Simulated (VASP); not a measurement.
Output of a VASP run:

**OSZICAR**
```
       N       E                     dE             d eps       ncg     rms          rms(c)
DAV:   1     0.108581033071E+03    0.10858E+03   -0.90116E+03  7730   0.136E+03
DAV:   2    -0.632303260825E+01   -0.11490E+03   -0.11001E+03  7864   0.373E+02
DAV:   3    -0.773914834322E+01   -0.14161E+01   -0.14040E+01  8881   0.472E+01
DAV:   4    -0.774773946200E+01   -0.85911E-02   -0.85904E-02  8363   0.380E+00
DAV:   5    -0.774787719836E+01   -0.13774E-03   -0.13774E-03  8838   0.457E-01    0.905E+00
DAV:   6    -0.726263074384E+01    0.48525E+00   -0.12069E+00  8035   0.161E+01    0.304E+00
DAV:   7    -0.724930253888E+01    0.13328E-01   -0.16262E-02  8584   0.159E+00    0.154E+00
DAV:   8    -0.724605841603E+01    0.32441E-02   -0.28768E-03  8047   0.848E-01    0.142E-01
DAV:   9    -0.724597891810E+01    0.79498E-04   -0.63438E-05  8743   0.128E-01    0.150E-02
DAV:  10    -0.724598240849E+01   -0.34904E-05   -0.36330E-06  8389   0.279E-02    0.217E-03
DAV:  11    -0.724598245409E+01   -0.45593E-07   -0.19564E-07  7173   0.623E-03
   1 F= -.72459825E+01 E0= -.72458824E+01  d E =-.300112E-03
```

File OUTCAR:
```
------------------------ aborting loop because EDIFF is reached ----------------------------------------
  FORCE on cell =-STRESS in cart. coord.  units (eV):
  Direction    XX          YY          ZZ          XY          YZ          ZX
  --------------------------------------------------------------------------------------
  Total       -0.3208668     -0.3208668     -0.8797346      0.0000000     -0.0000000      0.0000000
  in kB      -35.7286761    -35.7286761    -97.9588708      0.0000000     -0.0000000      0.0000000
  external PRESSURE =     -56.4720743 kB  Pullay stress =       0.0000000 kB
  volume of cell :       14.39
      direct lattice vectors                 reciprocal lattice vectors
     0.000000000  1.911541609  1.968887858    -0.261568986  0.261568986  0.253950472
     1.911541609  0.000000000  1.968887858     0.261568986 -0.261568986  0.253950472
     1.911541609  1.911541609  0.000000000     0.261568986  0.261568986 -0.253950472
 POSITION                                       TOTAL-FORCE (eV/Angst)
 -----------------------------------------------------------------------------------
      0.00000      0.00000      0.00000         0.000000      0.000000      0.000000
 -----------------------------------------------------------------------------------
    total drift:                               -0.000000     -0.000000     -0.000000
  FREE ENERGIE OF THE ION-ELECTRON SYSTEM (eV)
  ---------------------------------------------------
  free  energy   TOTEN  =        -7.2459824541 eV

  energy  without entropy=       -7.2456823419  energy(sigma->0) =       -7.24588242
```
(Selected blocks of OUTCAR.)

### POSCAR
```
Rh
1
    0.0000000000     1.9115416093     1.9688878576
    1.9115416093     0.0000000000     1.9688878576
    1.9115416093     1.9115416093     0.0000000000
Rh
1
Direct
  0.0000000000   0.0000000000   0.0000000000
```

### Question
Reconstruct the remaining input files.

### Answer
This is not unique; one that fits is the input of the run itself, PBE GGA, plane waves, VASP's PBE PAW potentials (set 64).

KPOINTS:
```
Regular mesh
0
gamma
  16 16 16
0 0 0
```

**INCAR**
```
ALGO  =  Normal
EDIFF  =  1E-7
ENCUT  =  480
GGA  =  PE
ISIF  =  2
ISMEAR  =  1
LASPH  =  T
LCHARG  =  F
LMAXMIX  =  4
LREAL  =  F
LWAVE  =  F
NELM  =  100
PREC  =  Accurate
SIGMA  =  0.1
SYSTEM  =  Rh
```

POTCAR, in this order: Rh_pv (PBE.64 set). Program: vasp_std.

The compound is Rh in the fcc structure. This cell was strained or had an atom moved on purpose.
